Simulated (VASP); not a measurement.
Computed with LDA (Ceperley-Alder, Perdew-Zunger), VASP's LDA PAW potentials (set 64) (plane waves; VASP).

A VASP calculation is set up with these files.

INCAR:
```
SYSTEM = OsO2
PREC = Accurate
ENCUT = 520
EDIFF = 1E-6
NELM = 100
ALGO = Normal
LREAL = .FALSE.
LASPH = .TRUE.
ISMEAR = 1
SIGMA = 0.1
LMAXMIX = 6
LWAVE = .FALSE.
LCHARG = .FALSE.
IBRION = 2
ISIF = 3
NSW = 60
EDIFFG = -0.02
```

File KPOINTS:
```
Automatic mesh
0
Gamma
6 6 9
0 0 0
```

POSCAR:
```
OsO2
1
    4.4442470528     0.0000000000     0.0000000000
    0.0000000000     4.4442470528     0.0000000000
    0.0000000000     0.0000000000     3.1723142122
Os O
2 4
Direct
  0.0000000000   1.0000000000   0.0000000000
  0.5000000000   0.5000000000   0.5000000000
  0.3085535692   0.3085535692   0.0000000000
  0.6914464308   0.6914464308   0.0000000000
  0.1914464308   0.8085535692   0.5000000000
  0.8085535692   0.1914464308   0.5000000000
```

POTCAR, in this order: Os O (LDA.64 set). Program: vasp_std.

Output of the run:

**OUTCAR**
```
 ion  position               nearest neighbor table
   1  0.000  0.000  0.000-   3 1.94   4 1.94   5 1.99   6 1.99   5 1.99   6 1.99
   2  0.500  0.500  0.500-   5 1.94   6 1.94   3 1.99   4 1.99   3 1.99   4 1.99
   3  0.309  0.309  0.000-   1 1.94   2 1.99   2 1.99
   4  0.691  0.691  0.000-   1 1.94   2 1.99   2 1.99
   5  0.191  0.809  0.500-   2 1.94   1 1.99   1 1.99
   6  0.809  0.191  0.500-   2 1.94   1 1.99   1 1.99
  LATTYP: Found a simple tetragonal cell.
 ALAT       =     4.4442470528
 C/A-ratio  =     0.7138023999
 Subroutine PRICEL returns:
 Original cell was already a primitive cell.
 Subroutine GETGRP returns: Found 16 space group operations
The static configuration has the point symmetry D_2h.
 The point group associated with its full space group is D_4h.
The dynamic configuration has the point symmetry D_2h.
 Subroutine INISYM returns: Found 16 space group operations
 Subroutine IBZKPT returns following result:
 Found     50 irreducible k-points:

 Following reciprocal coordinates:
            Coordinates               Weight
  0.000000  0.000000  0.000000      1.000000
  0.166667  0.000000  0.000000      4.000000
  0.333333  0.000000  0.000000      4.000000
  0.500000  0.000000  0.000000      2.000000
  0.166667  0.166667  0.000000      4.000000
  0.333333  0.166667  0.000000      8.000000
  0.500000  0.166667  0.000000      4.000000
  0.333333  0.333333  0.000000      4.000000
  0.500000  0.333333  0.000000      4.000000
  0.500000  0.500000  0.000000      1.000000
  0.000000  0.000000  0.111111      2.000000
  0.166667  0.000000  0.111111      8.000000
  0.333333  0.000000  0.111111      8.000000
  0.500000  0.000000  0.111111      4.000000
  0.166667  0.166667  0.111111      8.000000
  0.333333  0.166667  0.111111     16.000000
  0.500000  0.166667  0.111111      8.000000
  0.333333  0.333333  0.111111      8.000000
...
```

OSZICAR:
```
       N       E                     dE             d eps       ncg     rms          rms(c)
DAV:   1     0.312822358953E+03    0.31282E+03   -0.22141E+04  2464   0.163E+03
DAV:   2    -0.294089255681E+02   -0.34223E+03   -0.33640E+03  2632   0.481E+02
DAV:   3    -0.608228347641E+02   -0.31414E+02   -0.30826E+02  3344   0.123E+02
DAV:   4    -0.614914892875E+02   -0.66865E+00   -0.66465E+00  2848   0.195E+01
DAV:   5    -0.615078525206E+02   -0.16363E-01   -0.16356E-01  3256   0.281E+00    0.796E+01
DAV:   6    -0.548437543022E+02    0.66641E+01   -0.51638E+01  3488   0.486E+01    0.258E+01
DAV:   7    -0.542710330875E+02    0.57272E+00   -0.80791E+00  3416   0.248E+01    0.243E+01
DAV:   8    -0.539807377547E+02    0.29030E+00   -0.10603E+00  3736   0.788E+00    0.252E+00
DAV:   9    -0.539771088374E+02    0.36289E-02   -0.41165E-02  2776   0.175E+00    0.102E+00
DAV:  10    -0.539769093078E+02    0.19953E-03   -0.51254E-03  3768   0.519E-01    0.180E-01
DAV:  11    -0.539766636858E+02    0.24562E-03   -0.95046E-04  3600   0.275E-01    0.221E-01
DAV:  12    -0.539766617996E+02    0.18862E-05   -0.26759E-05  3064   0.387E-02    0.124E-01
DAV:  13    -0.539766595660E+02    0.22337E-05   -0.10902E-05  2872   0.219E-02    0.380E-02
DAV:  14    -0.539766595672E+02   -0.12333E-08   -0.41814E-07  1936   0.649E-03
   1 F= -.53976660E+02 E0= -.53976593E+02  d E =-.539767E+02
       N       E                     dE             d eps       ncg     rms          rms(c)
DAV:   1    -0.539808004961E+02   -0.41409E-02   -0.25384E-01  2400   0.395E+00    0.639E-01
DAV:   2    -0.539780491173E+02    0.27514E-02   -0.81027E-03  2992   0.665E-01    0.425E-01
DAV:   3    -0.539774016630E+02    0.64745E-03   -0.18835E-03  3128   0.372E-01    0.784E-02
DAV:   4    -0.539773744687E+02    0.27194E-04   -0.14394E-04  3120   0.889E-02    0.377E-02
DAV:   5    -0.539773692982E+02    0.51705E-05   -0.20952E-05  2912   0.361E-02    0.120E-02
DAV:   6    -0.539773692722E+02    0.25991E-07   -0.85207E-07  1696   0.798E-03
   2 F= -.53977369E+02 E0= -.53977195E+02  d E =-.709705E-03
       N       E                     dE             d eps       ncg     rms          rms(c)
DAV:   1    -0.539774803032E+02   -0.11101E-03   -0.62318E-03  2400   0.617E-01    0.100E-01
DAV:   2    -0.539774133466E+02    0.66957E-04   -0.19505E-04  2992   0.104E-01    0.661E-02
DAV:   3    -0.539773974329E+02    0.15914E-04   -0.47363E-05  3104   0.585E-02    0.122E-02
DAV:   4    -0.539773967853E+02    0.64754E-06   -0.32822E-06  2240   0.139E-02
   3 F= -.53977397E+02 E0= -.53977238E+02  d E =-.737218E-03
       N       E                     dE             d eps       ncg     rms          rms(c)
DAV:   1    -0.539787648278E+02   -0.13674E-02   -0.20757E-01  2400   0.365E+00    0.531E-01
DAV:   2    -0.539776717832E+02    0.10930E-02   -0.45481E-03  3088   0.567E-01    0.500E-01
DAV:   3    -0.539774005964E+02    0.27119E-03   -0.37457E-04  3488   0.186E-01    0.185E-01
DAV:   4    -0.539773325904E+02    0.68006E-04   -0.14162E-04  3128   0.863E-02    0.327E-02
DAV:   5    -0.539773307673E+02    0.18231E-05   -0.10826E-05  2664   0.262E-02    0.803E-03
DAV:   6    -0.539773307374E+02    0.29896E-07   -0.45702E-07  1544   0.541E-03
   4 F= -.53977331E+02 E0= -.53977076E+02  d E =0.660479E-04
       N       E                     dE             d eps       ncg     rms          rms(c)
DAV:   1    -0.539780289713E+02   -0.69820E-03   -0.57984E-02  2400   0.193E+00    0.280E-01
DAV:   2    -0.539777252977E+02    0.30367E-03   -0.12917E-03  3072   0.302E-01    0.266E-01
DAV:   3    -0.539776506795E+02    0.74618E-04   -0.10185E-04  3480   0.976E-02    0.101E-01
DAV:   4    -0.539776306804E+02    0.19999E-04   -0.41052E-05  3112   0.465E-02    0.175E-02
DAV:   5    -0.539776301641E+02    0.51627E-06   -0.28717E-06  1864   0.139E-02
   5 F= -.53977630E+02 E0= -.53977423E+02  d E =-.233379E-03
```

**OUTCAR**
```
------------------------ aborting loop because EDIFF is reached ----------------------------------------
  FORCE on cell =-STRESS in cart. coord.  units (eV):
  Direction    XX          YY          ZZ          XY          YZ          ZX
  --------------------------------------------------------------------------------------
  Total        0.0197803      0.0197803     -0.0245033      0.0000000      0.0000000      0.0000000
  in kB        0.5067336      0.5067336     -0.6277270      0.0000000      0.0000000      0.0000000
  external PRESSURE =       0.1285801 kB  Pullay stress =       0.0000000 kB
  volume of cell :       62.54
      direct lattice vectors                 reciprocal lattice vectors
     4.435310349 -0.000000000  0.000000000     0.225463366  0.000000000  0.000000000
     0.000000000  4.435310349  0.000000000     0.000000000  0.225463366  0.000000000
     0.000000000  0.000000000  3.179191985     0.000000000  0.000000000  0.314545332
  FREE ENERGIE OF THE ION-ELECTRON SYSTEM (eV)
  ---------------------------------------------------
  free  energy   TOTEN  =       -53.9776301641 eV

  energy  without entropy=      -53.9770086220  energy(sigma->0) =      -53.97742298

 reached required accuracy - stopping structural energy minimisation
```
(Selected blocks of OUTCAR.)

### CONTCAR
```
OsO2
   1.00000000000000
     4.4353103488318499   -0.0000000000000000    0.0000000000000000
     0.0000000000000000    4.4353103488318499    0.0000000000000000
     0.0000000000000000    0.0000000000000000    3.1791919854583899
  Os              O
     2     4
Direct
     0.0000000000000000    0.0000000000000000    0.0000000000000000
     0.5000000000000000    0.5000000000000000    0.5000000000000000
     0.3090441075611094    0.3090441075611094    0.0000000000000000
     0.6909558924388906    0.6909558924388906    0.0000000000000000
     0.1909558924388906    0.8090441075611094    0.5000000000000000
     0.8090441075611094    0.1909558924388906    0.5000000000000000
```

### OUTCAR
```
 val. band max:        5.8813162144   @ k =   0.3333   0.3333   0.3333

 cond. band min:       5.9011300419   @ k =   0.5000   0.5000   0.3333


 Fermi energy:         5.8858068572

 k-point     1 :       0.0000    0.0000    0.0000
  band No.  band energies     occupation
      1     -15.3738      2.00000
      2     -14.1011      2.00000
      3     -12.8515      2.00000
      4     -12.8515      2.00000
      5      -4.0391      2.00000
      6      -3.7770      2.00000
      7      -2.3339      2.00000
      8      -2.0491      2.00000
      9      -2.0491      2.00000
     10       0.5317      2.00000
     11       0.8600      2.00000
     12       0.8600      2.00000
     13       2.1675      2.00000
     14       2.7664      2.00000
     15       2.7664      2.00000
     16       3.2348      2.00000
     17       4.3829      2.00000
     18       4.4851      2.00000
     19       4.4851      2.00000
     20       4.5695      2.00000
     21       4.7281      2.00000
     22       8.1307      0.00000
     23       8.1460      0.00000
     24      10.4568      0.00000

 k-point     2 :       0.1667    0.0000    0.0000
  band No.  band energies     occupation
      1     -15.2533      2.00000
      2     -14.0755      2.00000
      3     -13.0219      2.00000
      4     -12.9344      2.00000
      5      -3.7375      2.00000
      6      -3.5438      2.00000
      7      -2.1281      2.00000
      8      -2.0244      2.00000
      9      -2.0081      2.00000
     10       0.4633      2.00000
     11       0.4712      2.00000
     12       0.6201      2.00000
     13       1.7926      2.00000
     14       2.1413      2.00000
     15       2.4470      2.00000
     16       3.1434      2.00000
     17       4.6157      2.00000
     18       4.7165      2.00000
     19       4.8490      2.00000
     20       4.8987      2.00000
     21       5.0049      2.00000
     22       7.8770     -0.00000
     23       8.5525      0.00000
     24      10.9007      0.00000
...
```

Unless said otherwise, spin-orbit coupling is left out, though it shifts the bands of the heavy elements here.

The structure comes from a computed database's OsO2 entry (P4_2/mnm); how it stands against other phases isn't given here. This run relaxes it. Symmetry was kept, so distortions that lower it aren't found. The start is the result of an earlier pass.
